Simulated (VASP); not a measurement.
OSZICAR of a VASP run on HgSe (zinc blende):

File OSZICAR:
```
       N       E                     dE             d eps       ncg     rms          rms(c)
DAV:   1     0.110792347512E+03    0.11079E+03   -0.84869E+03   926   0.121E+03
DAV:   2     0.449242135850E+00   -0.11034E+03   -0.10448E+03  1000   0.275E+02
DAV:   3    -0.436618921237E+01   -0.48154E+01   -0.47931E+01  1095   0.593E+01
DAV:   4    -0.439368223832E+01   -0.27493E-01   -0.27480E-01   980   0.456E+00
DAV:   5    -0.439384073782E+01   -0.15850E-03   -0.15850E-03  1070   0.329E-01    0.675E+00
DAV:   6    -0.409754582644E+01    0.29629E+00   -0.62920E-01  1309   0.118E+01    0.537E+00
DAV:   7    -0.408949378391E+01    0.80520E-02   -0.11845E-01   965   0.281E+00    0.252E+00
DAV:   8    -0.408884311776E+01    0.65067E-03   -0.13759E-02   980   0.166E+00    0.196E-01
DAV:   9    -0.408869490538E+01    0.14821E-03   -0.20501E-03  1065   0.694E-01    0.717E-02
DAV:  10    -0.408869898622E+01   -0.40808E-05   -0.19654E-04   945   0.200E-01    0.331E-02
DAV:  11    -0.408871652509E+01   -0.17539E-04   -0.55466E-05   950   0.854E-02    0.132E-02
DAV:  12    -0.408871411118E+01    0.24139E-05   -0.11913E-05   970   0.512E-02    0.521E-03
DAV:  13    -0.408871441763E+01   -0.30645E-06   -0.18153E-06   853   0.919E-03
   1 F= -.40887144E+01 E0= -.40888085E+01  d E =-.408871E+01
```

### Question
Which electronic solver shows in the log?

### Answer
It is blocked Davidson (ALGO = Normal, or the opening steps of other solvers). The INCAR had ALGO = Normal.

### Question
Can the final energy be trusted as converged?

### Answer
Self-consistency was reached. It stopped with EDIFF = 1E-6, NELM = 100, NSW = 60 and EDIFFG = -0.01 after 1 ionic step (PBE GGA, plane waves, VASP's PBE PAW potentials (set 64)).

The compound is HgSe in the zinc blende structure. It was relaxed first, which changed the volume by +10 %. The start is the result of an earlier pass.
